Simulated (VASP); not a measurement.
All values below come from PBE GGA, VASP's PBE PAW potentials (set 64) (plane waves; VASP).

VASP ran on this input.

File POSCAR:
```
MnAs
11.40
  0.1631578947  -0.2825977193   0.0000000000
  0.1631578947   0.2825977193   0.0000000000
  0.0000000000   0.0000000000   0.5000000000
Mn As
2 2
Direct
  0.0000000000   0.0000000000   0.5000000000
  0.0000000000   0.0000000000   0.0000000000
  0.3333330000   0.6666670000   0.2500000000
  0.6666670000   0.3333330000   0.7500000000
```

INCAR:
```
! general
SYSTEM =MnAs
PREC   =Accurate
ENCUT  =400
LREAL  =F
LASPH  =T

! electronic loop
EDIFF  =1E-6
NELM   =100
ALGO   =Normal
LMAXMIX=4

! smearing
ISMEAR =1
SIGMA  =0.1

! functional
GGA    =PE

! spin
ISPIN  =2
MAGMOM =3.6 3.6 0.0 0.0

! ions
ISIF   =2

! output
LWAVE  =F
LCHARG =F
LORBIT =10
```

**KPOINTS**
```
Automatic mesh
0
gamma
  10 10 6
0 0 0
```

POTCAR, in this order: Mn_pv As (PBE.64 set). Program: vasp_std.

The run wrote:

OSZICAR:
```
       N       E                     dE             d eps       ncg     rms          rms(c)
DAV:   1     0.292274446935E+03    0.29227E+03   -0.17481E+04  6536   0.122E+03
DAV:   2    -0.129781963263E+02   -0.30525E+03   -0.29296E+03  5896   0.366E+02
DAV:   3    -0.305093520116E+02   -0.17531E+02   -0.17028E+02  6846   0.935E+01
DAV:   4    -0.309105892503E+02   -0.40124E+00   -0.39946E+00  6352   0.132E+01
DAV:   5    -0.309154511628E+02   -0.48619E-02   -0.48609E-02  6510   0.175E+00    0.170E+01
DAV:   6    -0.317714443487E+02   -0.85599E+00   -0.36136E+01  6092   0.612E+01    0.217E+01
DAV:   7    -0.280931450391E+02    0.36783E+01   -0.15150E+01  6036   0.431E+01    0.553E+00
DAV:   8    -0.282096450455E+02   -0.11650E+00   -0.10062E+00  6146   0.553E+00    0.304E+00
DAV:   9    -0.282003080772E+02    0.93370E-02   -0.18255E-01  6256   0.362E+00    0.138E+00
DAV:  10    -0.282040127052E+02   -0.37046E-02   -0.24768E-02  6092   0.106E+00    0.742E-01
DAV:  11    -0.282060001787E+02   -0.19875E-02   -0.83051E-03  6318   0.781E-01    0.206E-01
DAV:  12    -0.282062234306E+02   -0.22325E-03   -0.93109E-04  6828   0.238E-01    0.621E-02
DAV:  13    -0.282062511071E+02   -0.27676E-04   -0.61952E-05  6066   0.489E-02    0.245E-02
DAV:  14    -0.282062538971E+02   -0.27900E-05   -0.12716E-05  6340   0.194E-02    0.148E-02
DAV:  15    -0.282062528680E+02    0.10292E-05   -0.55404E-06  5432   0.211E-02    0.565E-03
DAV:  16    -0.282062520885E+02    0.77949E-06   -0.73514E-07  3128   0.542E-03
   1 F= -.28206252E+02 E0= -.28205509E+02  d E =-.222813E-02  mag=     6.3323
```

### OUTCAR
```
------------------------ aborting loop because EDIFF is reached ----------------------------------------
  FORCE on cell =-STRESS in cart. coord.  units (eV):
  Direction    XX          YY          ZZ          XY          YZ          ZX
  --------------------------------------------------------------------------------------
  Total       -1.4854202     -1.4854197     -2.4267453      0.0000000      0.0000000     -0.0000000
  in kB      -34.8392351    -34.8392243    -56.9171943      0.0000000      0.0000000     -0.0000000
  external PRESSURE =     -42.1985512 kB  Pullay stress =       0.0000000 kB
  volume of cell :       68.31
      direct lattice vectors                 reciprocal lattice vectors
     1.860000000 -3.221614000  0.000000000     0.268817204 -0.155201709  0.000000000
     1.860000000  3.221614000  0.000000000     0.268817204  0.155201709  0.000000000
     0.000000000  0.000000000  5.700000000     0.000000000  0.000000000  0.175438596
 POSITION                                       TOTAL-FORCE (eV/Angst)
 -----------------------------------------------------------------------------------
      0.00000      0.00000      2.85000         0.000000     -0.000000      0.000000
      0.00000      0.00000      0.00000         0.000000     -0.000000      0.000000
      1.86000      1.07387      1.42500         0.000000     -0.000000      0.000000
      1.86000     -1.07387      4.27500        -0.000000      0.000000     -0.000000
 -----------------------------------------------------------------------------------
    total drift:                               -0.000000     -0.000000     -0.000000
  FREE ENERGIE OF THE ION-ELECTRON SYSTEM (eV)
  ---------------------------------------------------
  free  energy   TOTEN  =       -28.2062520885 eV

  energy  without entropy=      -28.2040239554  energy(sigma->0) =      -28.20550938

 total charge

# of ion       s       p       d       tot
------------------------------------------
    1        0.279   6.237   5.050  11.566
    2        0.279   6.237   5.050  11.566
    3        1.228   1.506   0.048   2.783
    4        1.228   1.506   0.048   2.783
--------------------------------------------------
tot          3.015  15.487  10.196  28.697

 magnetization (x)

# of ion       s       p       d       tot
------------------------------------------
    1        0.037   0.024   3.167   3.228
    2        0.037   0.024   3.167   3.228
    3        0.011  -0.146   0.008  -0.126
    4        0.011  -0.146   0.008  -0.126
--------------------------------------------------
tot          0.097  -0.243   6.350   6.204
```
(Selected blocks of OUTCAR.)

File OUTCAR:
```
 val. band max:        6.7536046144   @ k =   0.3000   0.3000   0.1667

 cond. band min:       6.7580558019   @ k =   0.2000  -0.0000   0.3333


 Fermi energy:         6.7575132717

 spin component 1

 k-point     1 :       0.0000    0.0000    0.0000
  band No.  band energies     occupation
      1     -43.2321      1.00000
      2     -43.2321      1.00000
      3     -43.2224      1.00000
      4     -43.2224      1.00000
      5     -43.0233      1.00000
      6     -42.9301      1.00000
      7      -6.3734      1.00000
      8      -3.8552      1.00000
      9       0.3241      1.00000
     10       2.5815      1.00000
     11       2.5815      1.00000
     12       3.3110      1.00000
     13       3.7982      1.00000
     14       3.7982      1.00000
     15       4.0138      1.00000
     16       4.0138      1.00000
     17       4.8827      1.00000
     18       4.8827      1.00000
     19       6.2415      1.00000
     20       7.3079     -0.00000
     21       7.3079     -0.00000
     22       8.2408     -0.00000
     23       9.5595      0.00000
     24       9.5595      0.00000
     25      10.5405      0.00000
     26      11.6993      0.00000

 k-point     2 :       0.1000   -0.0000    0.0000
  band No.  band energies     occupation
      1     -43.2328      1.00000
      2     -43.2322      1.00000
      3     -43.2232      1.00000
      4     -43.2228      1.00000
      5     -43.0232      1.00000
      6     -42.9295      1.00000
      7      -6.2533      1.00000
      8      -3.8325      1.00000
      9       0.4700      1.00000
     10       2.5582      1.00000
     11       2.6140      1.00000
     12       3.2811      1.00000
     13       3.6985      1.00000
     14       3.7501      1.00000
     15       3.9064      1.00000
     16       4.0576      1.00000
     17       4.8315      1.00000
     18       4.8787      1.00000
     19       6.2172      1.00000
     20       6.5613      1.00903
...
```

The moments were started parallel, and other spin orders were not tried in this run.

The compound is MnAs in the NiAs type structure. The cell was not relaxed at this level. The run is one of a series of settings (KPOINTS 10×10×6 Γ-centred mesh against the base run), some of them coarse on purpose.
